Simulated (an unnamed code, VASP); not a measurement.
# CdF2 in two plane-wave programs

Wanted: the spread between two codes on one cell, functional and k mesh. The cell is taken from a series of runs on this material, whose earlier steps may have relaxed, scaled, displaced or heated it; both programs get it as it stands.

Main program and level: unnamed code; plane waves, with VASP 6.6.1 beside it; PBE.

## 1. Set-up

The cell holds 3 atoms: 1 Cd and 2 F. Cell: a = 3.696 Å, b = 3.590 Å, c = 27.600 Å, α = 90.0°, β = 90.0°, γ = 121.0°. Vacuum lies along c.

As a file:

```xyz
3
Lattice="3.6959 0.0000 0.0000 -1.8479 3.0776 0.0000 0.0000 0.0000 27.6000" Properties=species:S:1:pos:R:3
Cd    0.0000    0.0000   10.0000
F     0.0000    2.0535   10.9507
F     1.8479    1.0241    9.0493
```

## 2. VASP: zone-centre phonons, PBE

Second derivatives magnify differences that forces hide, and they need a tight electronic threshold.

Lines of VASP's logs that name or quote its potential files are left out.

File INCAR:

```
SYSTEM = CdF2
PREC = Accurate
ENCUT = 600
EDIFF = 1E-08
NELM = 120
ISMEAR = 0
SIGMA = 0.01
LREAL = .FALSE.
ALGO = Normal
GGA = PE
NBANDS = 19
LORBIT = 11
LWAVE = .FALSE.
LCHARG = .FALSE.
ISIF = 2
IBRION = 8
LASPH = .TRUE.
GGA_COMPAT = .FALSE.
EFERMI = MIDGAP
NELMDL = -8
KPAR = 2
```

File POSCAR:

```
CdF2
1.0
    3.6958821455      0.0000000000      0.0000000000
   -1.8479410728      3.0776229111      0.0000000000
    0.0000000000      0.0000000000     27.6000000000
Cd F
1 2
Direct
    0.0000000000      0.0000000000      0.3623188406
    0.3336144965      0.6672289930      0.3967662955
    0.6663855035      0.3327710070      0.3278713857
```

File KPOINTS:

```
Automatic mesh
0
Gamma
9 9 1
0 0 0
```

The projector-augmented-wave data sets are Cd and F (PBE family, release 64).

Launch:

```bash
$ mpirun -np 2 vasp_std
```

Numbers of over 12 decimals in the logs are rounded to 6 here.

Log:

```text
[banner, memory and clock lines left out]
running    2 mpi-ranks, on    1 nodes
 distrk:  each k-point on    1 cores,    2 groups
 distr:  one band on    1 cores,    1 groups

 POSCAR found type information on POSCAR CdF
 POSCAR found :  2 types and       3 ions
 LDA part: xc-table for (Slater+PW92), standard interpolation
 POSCAR, INCAR and KPOINTS ok, starting setup
 FFT: planning ... GRIDC
 FFT: planning ... GRID_SOFT
 FFT: planning ... GRID
 WAVECAR not read
 entering main loop
       N       E                     dE             d eps       ncg     rms          rms(c)
DAV:   1     0.262786890559E+03    0.26279E+03   -0.10339E+04   990   0.112E+03
DAV:   2     0.218179147399E+02   -0.24097E+03   -0.23039E+03  1357   0.267E+02
DAV:   3    -0.120950152267E+02   -0.33913E+02   -0.33842E+02  1061   0.116E+02
DAV:   4    -0.126361861143E+02   -0.54117E+00   -0.54078E+00  1140   0.172E+01
DAV:   5    -0.126402484528E+02   -0.40623E-02   -0.40618E-02  1100   0.134E+00
DAV:   6    -0.126402974240E+02   -0.48971E-04   -0.48971E-04  1134   0.147E-01
DAV:   7    -0.126402982200E+02   -0.79594E-06   -0.79595E-06  1119   0.157E-02
DAV:   8    -0.126402982357E+02   -0.15783E-07   -0.15768E-07  1160   0.210E-03    0.100E+01
DAV:   9    -0.106683346451E+02    0.19720E+01   -0.76646E+00  1346   0.443E+01    0.716E+00
DAV:  10    -0.107016987544E+02   -0.33364E-01   -0.94442E-01  1007   0.920E+00    0.459E+00
DAV:  11    -0.106812364946E+02    0.20462E-01   -0.30779E-01  1136   0.462E+00    0.112E+00
DAV:  12    -0.106622920314E+02    0.18944E-01   -0.85010E-02  1067   0.284E+00    0.168E-01
DAV:  13    -0.106631583295E+02   -0.86630E-03   -0.58322E-03  1026   0.855E-01    0.172E-01
DAV:  14    -0.106633233410E+02   -0.16501E-03   -0.54162E-04  1132   0.232E-01    0.670E-02
[...]
DAV:  21    -0.106637356327E+02   -0.29052E-05   -0.29541E-07  1098   0.255E-03    0.278E-04
DAV:  22    -0.106637360327E+02   -0.40003E-06   -0.30187E-08   942   0.882E-04    0.469E-04
DAV:  23    -0.106637363565E+02   -0.32379E-06   -0.40990E-08   934   0.828E-04    0.169E-04
DAV:  24    -0.106637365143E+02   -0.15779E-06   -0.10979E-08   938   0.716E-04    0.200E-04
DAV:  25    -0.106637367812E+02   -0.26695E-06   -0.82161E-09   860   0.638E-04    0.800E-05
DAV:  26    -0.106637368402E+02   -0.58931E-07   -0.41005E-10   939   0.163E-04    0.809E-05
DAV:  27    -0.106637369029E+02   -0.62716E-07   -0.59532E-10   867   0.198E-04    0.270E-05
DAV:  28    -0.106637369114E+02   -0.85079E-08    0.11923E-10   952   0.506E-05
   1 F= -.10663737E+02 E0= -.10663737E+02  d E =0.000000E+00
 Linear response reoptimize wavefunctions to high precision
DAV:   1    -0.106637369279E+02   -0.16556E-07    0.11656E-10   808   0.414E-05
DAV:   2    -0.106637369280E+02   -0.18190E-10    0.16148E-10   990   0.657E-06
 Linear response DOF=           6
 Linear response progress:
  Degree of freedom:   1/  6
       N       E                     dE             d eps       ncg     rms          rms(c)
RMM:   1    -0.436309735406E+00   -0.43631E+00   -0.23446E-01  1670   0.316E+00
RMM:   2    -0.434015823382E+00    0.22939E-02   -0.69929E-03  1507   0.533E-01    0.133E-01
RMM:   3    -0.433082145814E+00    0.93368E-03   -0.35312E-04  1487   0.116E-01    0.651E-02
RMM:   4    -0.432357058169E+00    0.72509E-03   -0.12547E-04  1608   0.766E-02    0.175E-02
RMM:   5    -0.432144051848E+00    0.21301E-03   -0.77993E-06  1615   0.225E-02    0.485E-03
RMM:   6    -0.432146748819E+00   -0.26970E-05   -0.72939E-07  1692   0.587E-03    0.864E-04
RMM:   7    -0.432148142416E+00   -0.13936E-05   -0.40964E-08  1688   0.140E-03    0.319E-04
RMM:   8    -0.432146738965E+00    0.14035E-05   -0.40255E-09  1741   0.363E-04    0.518E-05
RMM:   9    -0.432146018358E+00    0.72061E-06   -0.14308E-09  1640   0.166E-04    0.157E-05
RMM:  10    -0.432146064046E+00   -0.45688E-07   -0.68270E-10  1698   0.523E-05    0.338E-06
RMM:  11    -0.432146073649E+00   -0.96025E-08    0.44955E-10  1723   0.396E-05    0.133E-06
 first order change of Fermi-energy  -0.78053E-04
 force on displaced ion       1 direction 1 :  -5.828   0.000   0.000
 Linear response progress:
  Degree of freedom:   2/  6
       N       E                     dE             d eps       ncg     rms          rms(c)
RMM:   1    -0.435966722328E+00   -0.43597E+00   -0.23369E-01  1713   0.318E+00
RMM:   2    -0.433318517974E+00    0.26482E-02   -0.74383E-03  1509   0.541E-01    0.137E-01
RMM:   3    -0.432401587290E+00    0.91693E-03   -0.37427E-04  1503   0.119E-01    0.670E-02
RMM:   4    -0.431702831914E+00    0.69876E-03   -0.13393E-04  1640   0.786E-02    0.177E-02
RMM:   5    -0.431504181232E+00    0.19865E-03   -0.75671E-06  1660   0.221E-02    0.504E-03
RMM:   6    -0.431502290779E+00    0.18905E-05   -0.49789E-07  1683   0.503E-03    0.113E-03
RMM:   7    -0.431504398280E+00   -0.21075E-05   -0.69962E-08  1697   0.186E-03    0.664E-04
RMM:   8    -0.431503450762E+00    0.94752E-06   -0.18303E-08  1766   0.877E-04    0.750E-05
RMM:   9    -0.431502643642E+00    0.80712E-06   -0.19852E-09  1685   0.177E-04    0.277E-05
RMM:  10    -0.431502354613E+00    0.28903E-06   -0.10949E-09  1779   0.913E-05    0.132E-05
RMM:  11    -0.431502468731E+00   -0.11412E-06   -0.24976E-09  1800   0.102E-04    0.784E-06
RMM:  12    -0.431502459096E+00    0.96359E-08   -0.39917E-09  1800   0.606E-05    0.814E-06
[...]
RMM:   4    -0.458767626622E+00    0.73791E-03   -0.17841E-04  1793   0.924E-02    0.384E-02
RMM:   5    -0.458098796604E+00    0.66883E-03   -0.19010E-04  1800   0.787E-02    0.136E-02
RMM:   6    -0.458079025896E+00    0.19771E-04   -0.59853E-05  1768   0.379E-02    0.541E-03
RMM:   7    -0.458166971176E+00   -0.87945E-04   -0.93256E-06  1798   0.145E-02    0.323E-03
RMM:   8    -0.458180039153E+00   -0.13068E-04   -0.40968E-06  1838   0.806E-03    0.147E-03
RMM:   9    -0.458188127078E+00   -0.80879E-05   -0.47423E-06  1870   0.739E-03    0.530E-04
RMM:  10    -0.458186771526E+00    0.13556E-05   -0.71094E-07  1846   0.263E-03    0.354E-04
RMM:  11    -0.458187345213E+00   -0.57369E-06   -0.40188E-07  1864   0.187E-03    0.159E-04
RMM:  12    -0.458187176235E+00    0.16898E-06   -0.44013E-09  1851   0.724E-04    0.993E-05
RMM:  13    -0.458187327610E+00   -0.15138E-06    0.60311E-08  1872   0.600E-04    0.422E-05
RMM:  14    -0.458187439315E+00   -0.11170E-06   -0.11617E-07  1851   0.293E-04    0.206E-05
RMM:  15    -0.458187566173E+00   -0.12686E-06   -0.60538E-08  1835   0.182E-04    0.130E-05
RMM:  16    -0.458187501729E+00    0.64444E-07   -0.31802E-08  1845   0.172E-04    0.268E-06
RMM:  17    -0.458187488487E+00    0.13242E-07   -0.48323E-08  1792   0.838E-05    0.193E-06
RMM:  18    -0.458187499446E+00   -0.10959E-07   -0.16674E-08  1752   0.790E-05    0.466E-07
RMM:  19    -0.458187497792E+00    0.16543E-08   -0.63261E-08  1714   0.657E-05    0.314E-07
 first order change of Fermi-energy  -0.34932E-03
 force on displaced ion       1 direction 3 :   0.000  -1.031  -8.588
 Linear response progress:
  Degree of freedom:   4/  6
       N       E                     dE             d eps       ncg     rms          rms(c)
RMM:   1    -0.531138949807E+00   -0.53114E+00    0.70599E-01  3208   0.473E+00
RMM:   2    -0.528956535368E+00    0.21824E-02   -0.75814E-03  2419   0.663E-01    0.138E-01
RMM:   3    -0.530107036324E+00   -0.11505E-02   -0.41729E-04  2214   0.143E-01    0.788E-02
RMM:   4    -0.531513292648E+00   -0.14063E-02   -0.21402E-04  2362   0.996E-02    0.119E-02
RMM:   5    -0.531502358733E+00    0.10934E-04   -0.10201E-05  2623   0.171E-02    0.408E-03
RMM:   6    -0.531446437012E+00    0.55922E-04   -0.68618E-07  2552   0.573E-03    0.673E-04
RMM:   7    -0.531458933868E+00   -0.12497E-04   -0.63246E-08  2731   0.148E-03    0.342E-04
RMM:   8    -0.531461142689E+00   -0.22088E-05   -0.13631E-08  2741   0.737E-04    0.540E-05
RMM:   9    -0.531461131580E+00    0.11110E-07   -0.73048E-10  2835   0.129E-04    0.248E-05
RMM:  10    -0.531461188349E+00   -0.56769E-07    0.11712E-08  2757   0.980E-05    0.286E-06
RMM:  11    -0.531461181133E+00    0.72157E-08    0.41544E-08  2833   0.715E-05    0.172E-06
 first order change of Fermi-energy   0.13975E-03
 force on displaced ion       2 direction 1 :  -3.235  -0.001   0.000
 Linear response progress:
  Degree of freedom:   5/  6
       N       E                     dE             d eps       ncg     rms          rms(c)
RMM:   1    -0.530937292419E+00   -0.53094E+00    0.70562E-01  1972   0.473E+00
RMM:   2    -0.528291125684E+00    0.26462E-02   -0.81102E-03  1467   0.682E-01    0.148E-01
RMM:   3    -0.529449018795E+00   -0.11579E-02   -0.42457E-04  1346   0.143E-01    0.844E-02
RMM:   4    -0.530853046442E+00   -0.14040E-02   -0.20664E-04  1486   0.980E-02    0.120E-02
RMM:   5    -0.530855913698E+00   -0.28673E-05   -0.96374E-06  1651   0.167E-02    0.514E-03
RMM:   6    -0.530801507832E+00    0.54406E-04   -0.90854E-07  1640   0.660E-03    0.810E-04
RMM:   7    -0.530805265529E+00   -0.37577E-05   -0.37582E-08  1722   0.133E-03    0.395E-04
RMM:   8    -0.530809939470E+00   -0.46739E-05   -0.11580E-08  1597   0.715E-04    0.125E-04
RMM:   9    -0.530810492167E+00   -0.55270E-06   -0.79209E-09  1726   0.303E-04    0.316E-05
RMM:  10    -0.530810582464E+00   -0.90297E-07   -0.65907E-09  1779   0.110E-04    0.150E-05
RMM:  11    -0.530810596772E+00   -0.14308E-07   -0.73294E-09  1786   0.103E-04    0.739E-06
RMM:  12    -0.530810564816E+00    0.31956E-07   -0.72243E-09  1800   0.892E-05    0.631E-06
RMM:  13    -0.530810531820E+00    0.32996E-07    0.69340E-09  1802   0.873E-05    0.471E-06
RMM:  14    -0.530810556337E+00   -0.24516E-07    0.23680E-08  1828   0.889E-05    0.209E-06
RMM:  15    -0.530810546465E+00    0.98715E-08   -0.81192E-09  1754   0.798E-05    0.179E-06
 first order change of Fermi-energy  -0.30553E+00
 force on displaced ion       2 direction 2 :   0.000  -3.898  -0.389
 Linear response progress:
  Degree of freedom:   6/  6
       N       E                     dE             d eps       ncg     rms          rms(c)
RMM:   1    -0.564385903279E+00   -0.56439E+00    0.60463E-01  1899   0.458E+00
RMM:   2    -0.559579322081E+00    0.48066E-02   -0.84852E-03  1475   0.697E-01    0.155E-01
RMM:   3    -0.560506130394E+00   -0.92681E-03   -0.62306E-04  1675   0.166E-01    0.865E-02
RMM:   4    -0.561427286593E+00   -0.92116E-03   -0.21947E-04  1585   0.922E-02    0.160E-02
RMM:   5    -0.561545721339E+00   -0.11843E-03   -0.35406E-05  1774   0.305E-02    0.742E-03
RMM:   6    -0.561504026039E+00    0.41695E-04   -0.58475E-06  1692   0.129E-02    0.397E-03
RMM:   7    -0.561412314181E+00    0.91712E-04   -0.24665E-06  1745   0.789E-03    0.199E-03
RMM:   8    -0.561365165962E+00    0.47148E-04   -0.12393E-06  1755   0.449E-03    0.116E-03
RMM:   9    -0.561348904755E+00    0.16261E-04   -0.18401E-06  1846   0.522E-03    0.680E-04
RMM:  10    -0.561346592773E+00    0.23120E-05   -0.86648E-07  1858   0.313E-03    0.400E-04
RMM:  11    -0.561338733925E+00    0.78588E-05   -0.36930E-07  1842   0.193E-03    0.193E-04
RMM:  12    -0.561337601729E+00    0.11322E-05   -0.51978E-08  1848   0.595E-04    0.126E-04
RMM:  13    -0.561336059441E+00    0.15423E-05   -0.79195E-08  1878   0.849E-04    0.596E-05
RMM:  14    -0.561336032437E+00    0.27003E-07   -0.18106E-08  1868   0.257E-04    0.443E-05
RMM:  15    -0.561335442649E+00    0.58979E-06   -0.78726E-09  1875   0.369E-04    0.152E-05
RMM:  16    -0.561335254311E+00    0.18834E-06    0.48607E-08  1860   0.150E-04    0.121E-05
RMM:  17    -0.561335217709E+00    0.36601E-07   -0.16935E-08  1872   0.170E-04    0.392E-06
RMM:  18    -0.561335149456E+00    0.68254E-07   -0.84381E-08  1861   0.108E-04    0.323E-06
RMM:  19    -0.561335155621E+00   -0.61659E-08   -0.45491E-08  1840   0.950E-05    0.143E-06
 first order change of Fermi-energy  -0.20294E+01
 force on displaced ion       2 direction 3 :   0.000  -0.397  -4.840
 Linear response finished
```

OUTCAR, selected parts (step 2):

```text
ion  position               nearest neighbor table
   1  0.000  0.000  0.362-   3 2.26   2 2.26   3 2.32   2 2.32   3 2.32   2 2.32
   2  0.334  0.667  0.397-   1 2.26   1 2.32   1 2.32
   3  0.666  0.333  0.328-   1 2.26   1 2.32   1 2.32

  LATTYP: Found a base centered orthorhombic cell.
 ALAT       =     3.6958821455
 B/A-ratio  =     1.6654334689
 C/A-ratio  =     7.4677705926

 Subroutine GETGRP returns: Found  4 space group operations
 (whereof  2 operations were pure point group operations)

The static configuration has the point symmetry C_1h.
 The point group associated with its full space group is C_2h.

 Found     25 irreducible k-points:

   k-points           NKPTS =     25   k-points in BZ     NKDIM =     25   number of bands    NBANDS=     19

   dimension x,y,z NGX =    30 NGY =   30 NGZ =  224
   dimension x,y,z NGXF=    60 NGYF=   60 NGZF=  448

   ENCUT  =  600.0 eV  44.10 Ry    6.64 a.u.   7.38  7.17 55.12*2*pi/ulx,y,z

   NELECT =      26.0000    total number of electrons

 k-points in reciprocal lattice and weights: Automatic mesh
   0.00000000  0.00000000  0.00000000       0.012
   0.11111111  0.00000000  0.00000000       0.049
   0.22222222  0.00000000  0.00000000       0.049
   0.33333333  0.00000000  0.00000000       0.049
   0.44444444  0.00000000  0.00000000       0.049
   0.00000000  0.11111111  0.00000000       0.025
   0.11111111  0.11111111  0.00000000       0.049
   0.22222222  0.11111111  0.00000000       0.049
   0.33333333  0.11111111  0.00000000       0.049
[...]
0.00000000  0.44444444  0.00000000       0.025
   0.11111111  0.44444444  0.00000000       0.025

 average (electrostatic) potential at core
       1 -45.6294       2 -84.0347       3 -84.0347

  Total       -0.9742083     -0.2310581     -0.0133022      0.0000000      0.0306400     -0.0000000
  in kB       -4.9718703     -1.1792047     -0.0678876      0.0000000      0.1563713     -0.0000000
  external PRESSURE =      -2.0729875 kB  Pullay stress =       0.0000000 kB

  energy-cutoff  :      600.00
  volume of cell :      313.94
      direct lattice vectors                 reciprocal lattice vectors
     3.695882146  0.000000000  0.000000000     0.270571398  0.162463048  0.000000000
    -1.847941073  3.077622911  0.000000000     0.000000000  0.324926097  0.000000000
     0.000000000  0.000000000 27.600000000     0.000000000  0.000000000  0.036231884

 POSITION                                       TOTAL-FORCE (eV/Angst)
 -----------------------------------------------------------------------------------
      0.00000      0.00000     10.00000         0.000000      0.000000      0.000000
     -0.00000      2.05348     10.95075        -0.000000      0.016491      0.055374
      1.84794      1.02414      9.04925         0.000000     -0.016491     -0.055374
 -----------------------------------------------------------------------------------
    total drift:                                0.000000     -0.000002      0.000116

 Eigenvectors and eigenvalues of the dynamical matrix
 ----------------------------------------------------

   1 f  =    8.893756 THz    55.881120 2PiTHz  296.663783 cm-1    36.781605 meV
             X         Y         Z           dx          dy          dz
      0.000000  0.000000 10.000000     0.000000   -0.252975   -0.434320
     -0.000000  2.053479 10.950750    -0.000000    0.307260    0.528466
      1.847941  1.024144  9.049250    -0.000000    0.307260    0.528466

   2 f  =    8.364468 THz    52.555503 2PiTHz  279.008625 cm-1    34.592645 meV
             X         Y         Z           dx          dy          dz
      0.000000  0.000000 10.000000     0.000000    0.000000    0.000000
     -0.000000  2.053479 10.950750    -0.000000    0.139605    0.693189
      1.847941  1.024144  9.049250     0.000000   -0.139605   -0.693189

   3 f  =    7.663269 THz    48.149739 2PiTHz  255.619138 cm-1    31.692720 meV
             X         Y         Z           dx          dy          dz
      0.000000  0.000000 10.000000    -0.000000    0.434724   -0.252704
     -0.000000  2.053479 10.950750     0.000000   -0.528300    0.307371
      1.847941  1.024144  9.049250     0.000000   -0.528300    0.307371

   4 f  =    7.202188 THz    45.252680 2PiTHz  240.239122 cm-1    29.785842 meV
             X         Y         Z           dx          dy          dz
      0.000000  0.000000 10.000000    -0.000000   -0.000000    0.000000
     -0.000000  2.053479 10.950750    -0.000000    0.693189   -0.139605
      1.847941  1.024144  9.049250     0.000000   -0.693189    0.139605

   5 f  =    7.063613 THz    44.381992 2PiTHz  235.616782 cm-1    29.212745 meV
             X         Y         Z           dx          dy          dz
      0.000000  0.000000 10.000000    -0.503950   -0.000000    0.000000
     -0.000000  2.053479 10.950750     0.610751    0.000000   -0.000000
      1.847941  1.024144  9.049250     0.610751    0.000000   -0.000000

   6 f  =    6.783615 THz    42.622711 2PiTHz  226.277047 cm-1    28.054766 meV
             X         Y         Z           dx          dy          dz
      0.000000  0.000000 10.000000     0.000000    0.000000    0.000000
     -0.000000  2.053479 10.950750     0.707107    0.000000   -0.000000
      1.847941  1.024144  9.049250    -0.707107   -0.000000    0.000000

   7 f/i=    0.000994 THz     0.006243 2PiTHz    0.033145 cm-1     0.004109 meV
             X         Y         Z           dx          dy          dz
      0.000000  0.000000 10.000000    -0.000000    0.252826    0.826762
     -0.000000  2.053479 10.950750    -0.000000    0.103983    0.339793
      1.847941  1.024144  9.049250    -0.000000    0.103983    0.339793

   8 f/i=    0.003686 THz     0.023162 2PiTHz    0.122964 cm-1     0.015246 meV
             X         Y         Z           dx          dy          dz
      0.000000  0.000000 10.000000    -0.000000   -0.826498    0.252925
     -0.000000  2.053479 10.950750    -0.000000   -0.340115    0.103862
      1.847941  1.024144  9.049250    -0.000000   -0.340115    0.103862

   9 f/i=    0.010920 THz     0.068613 2PiTHz    0.364255 cm-1     0.045162 meV
             X         Y         Z           dx          dy          dz
      0.000000  0.000000 10.000000     0.863733   -0.000000    0.000000
     -0.000000  2.053479 10.950750     0.356347   -0.000000    0.000000
      1.847941  1.024144  9.049250     0.356347   -0.000000    0.000000

 ELASTIC MODULI CONTR FROM IONIC RELAXATION (kBar)
 Direction    XX          YY          ZZ          XY          YZ          ZX
 --------------------------------------------------------------------------------
 XX         -68.1960    -74.9311    -57.2091      0.0000     -2.8536     -0.0000
 YY         -74.9311    -87.2147    -62.7617      0.0000    -17.7058      0.0000
 ZZ         -57.2091    -62.7617    -47.9943      0.0000     -2.1030      0.0000
 XY           0.0000      0.0000      0.0000     -0.4251      0.0000      3.5722
 YZ          -2.8536    -17.7058     -2.1030      0.0000    -43.5936      0.0000
 ZX          -0.0000      0.0000      0.0000      3.5722      0.0000    -30.0180
 --------------------------------------------------------------------------------
```

Energies printed during the response cycles are not total energies of the cell.

(Part 1 of 2 ends here.)

[Lines on the potential files, build, host, timing and source positions are cut from VASP's logs without a mark.]

[Logs are printed without paths, hosts, clocks, repeated set-up lines and the standing remarks that a program may print on its own settings, such as how far it seeks lower states.]

[Hosts, paths, dates, database ids (printed as entryN), source tags and the programs' standing remarks are cut or masked in the printed files.]

[VASP runs that did not converge can be left out without a line of their own.]
